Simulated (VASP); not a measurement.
MgO (rock salt): the LDA highest Γ mode (no LO-TO splitting) against the volume, with the cell scaled uniformly; LDA's own equilibrium is at 8.906 Å³/atom. VASP (PAW), 520 eV cut-off, 13×13×13 Γ-centred mesh, Gaussian smearing of 0.010 eV, potentials Mg O.  Fit ln ω as a straight line in ln V.

| V (Å³/atom) | ln(ω/cm⁻¹) |
|---|---|
| 8.104 | 6.2495 |
| 8.371 | 6.1838 |
| 8.639 | 6.1167 |
| 8.906 | 6.0492 |
| 9.173 | 5.9804 |
| 9.44 | 5.9081 |

Problem. Fit the rows as the text says and predict the value at 7.837.

Solution. The slope is -2.23, a mode Grüneisen parameter of 2.23. The line misses the rows by up to 0.0065 and gives 6.3298 at 7.837. The run gave 6.3146, -0.0152 from the line, so the form doesn't hold that far.

Left out are failed runs and those whose mesh is unfit for this quantity.

The compound is MgO in the rock salt structure.
